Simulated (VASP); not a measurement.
Calculation: PBE GGA + U (Dudarev), VASP's PBE PAW potentials (set 64) (plane waves; VASP).

VASP input:

**INCAR**
```
ALGO  =  Normal
EDIFF  =  1E-6
ENCUT  =  400
GGA  =  PE
ISIF  =  2
ISMEAR  =  1
ISPIN  =  2
LASPH  =  .True.
LCHARG  =  .False.
LDAU  =  .True.
LDAUJ  =  0 0
LDAUL  =  2 -1
LDAUPRINT  =  1
LDAUTYPE  =  2
LDAUU  =  2.0 0
LMAXMIX  =  6
LORBIT  =  10
LREAL  =  .False.
LWAVE  =  .False.
NELM  =  100
PREC  =  Accurate
SIGMA  =  0.1
SYSTEM  =  MnPt3
```

File POSCAR:
```
MnPt3
1
    3.9109600000     0.0000000000     0.0000000000
    0.0000000000     3.9109600000     0.0000000000
    0.0000000000     0.0000000000     3.9109600000
Mn Pt
1 3
Direct
  0.0000000000   0.0000000000   0.0000000000
  0.0000000000   0.5000000000   0.5000000000
  0.5000000000   0.0000000000   0.5000000000
  0.5000000000   0.5000000000   0.0000000000
```

### KPOINTS
```
Automatic mesh
0
Gamma
7 7 7
0 0 0
```

POTCAR, in this order: Mn_pv Pt (PBE.64 set). Program: vasp_std. The INCAR's line for the spin-polarised start is left out here.

The run has a spin-polarised start. Other spin orders were not tried in this run.

**Question.** What does the run give for the energy per atom (σ→0), cell moment, pressure?

**Answer.** 
```yaml
energy per atom (σ→0): -6.929 eV/atom
cell_moment: 4.29 μB
pressure: 5.02 GPa
```

OSZICAR:
```
...
DAV:  10    -0.277172544490E+02    0.97471E-02   -0.37667E-02  2640   0.187E+00    0.559E-01
DAV:  11    -0.277175919130E+02   -0.33746E-03   -0.45497E-03  2291   0.541E-01    0.244E-01
DAV:  12    -0.277176934695E+02   -0.10156E-03   -0.51257E-04  2335   0.307E-01    0.790E-02
DAV:  13    -0.277177028195E+02   -0.93500E-05   -0.61909E-05  2353   0.648E-02    0.356E-02
DAV:  14    -0.277177035159E+02   -0.69638E-06   -0.39357E-05  2476   0.818E-02    0.226E-02
DAV:  15    -0.277177045621E+02   -0.10462E-05   -0.49020E-06  2240   0.178E-02    0.821E-03
DAV:  16    -0.277177040680E+02    0.49410E-06   -0.64401E-07  1338   0.109E-02
   1 F= -.27717704E+02 E0= -.27717003E+02  d E =-.210252E-02  mag=     4.2944
```

The structure comes from a computed database's MnPt3 entry (Pm-3m); how it stands against other phases isn't given here. The cell was not relaxed at this level. The run is one of a series of settings (LDAU = .TRUE., LDAUJ = 0 0, LDAUL = 2 -1, LDAUTYPE = 2, LDAUU = 2.0 0 against the base run), some of them coarse on purpose.
